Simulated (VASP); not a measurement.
Here is a VASP 6.6.1 calculation.

Contents of INCAR:

```
  ALGO = Fast
  DIPOL = 0.5 0.5 0.488
  EDIFF = 1E-7
  ENCUT = 520
  GGA = PE
  IDIPOL = 3
  ISIF = 2
  ISMEAR = 0
  IVDW = 12
  LASPH = True
  LCHARG = False
  LDIPOL = True
  LREAL = False
  LWAVE = False
  NBANDS = 27
  NELM = 100
  PREC = Accurate
  SIGMA = 0.04
```

Contents of KPOINTS:

```
k-points
0
Gamma
  12 12 1
```

The input POSCAR:

```
GeSb
1.0
    4.0685005494      0.0000000000      0.0000000000
   -2.0342502747      3.5234248311      0.0000000000
    0.0000000000      0.0000000000     20.5300000000
Ge Sb
2 2
Direct
    0.3333333333      0.6666666667      0.3677576700
    0.6666666667      0.3333333333      0.4022463517
    0.3333333333      0.6666666667      0.5509961463
    0.6666666667      0.3333333333      0.6317519021
```

Potentials or basis: VASP PAW PBE potentials, release 64 (Ge_d, Sb).

Launch:

```sh
$ cat potpaw_PBE.64/Ge_d/POTCAR potpaw_PBE.64/Sb/POTCAR > POTCAR
$ mpirun -np 1 vasp_std > vasp.out
```

Problem. Estimate the band gap on the k mesh.

Solution. 0.19 eV, direct.

Problem. What does it give for the dispersion energy per atom?

Solution. -0.270 eV.

Problem. Predict the largest force.

Solution. 0.085 eV/Å.

Forces on the atoms (eV/Å):
```
Ge   0.000  0.000  0.000
Ge   0.000  0.000  0.003
Sb   0.000  0.000 -0.085
Sb   0.000  0.000  0.081
```

Caveat: spin-orbit coupling is left out, which moves the levels of the heavy elements. A hybrid or GW would open this gap; PBE tends to underestimate it.

The PBE+D3(BJ) single point behind this (4 atoms in its input) needed 2.9 min of wall time on one MPI rank of Intel Xeon 6975P-C (Granite Rapids). The host was shared, so the time is rough.
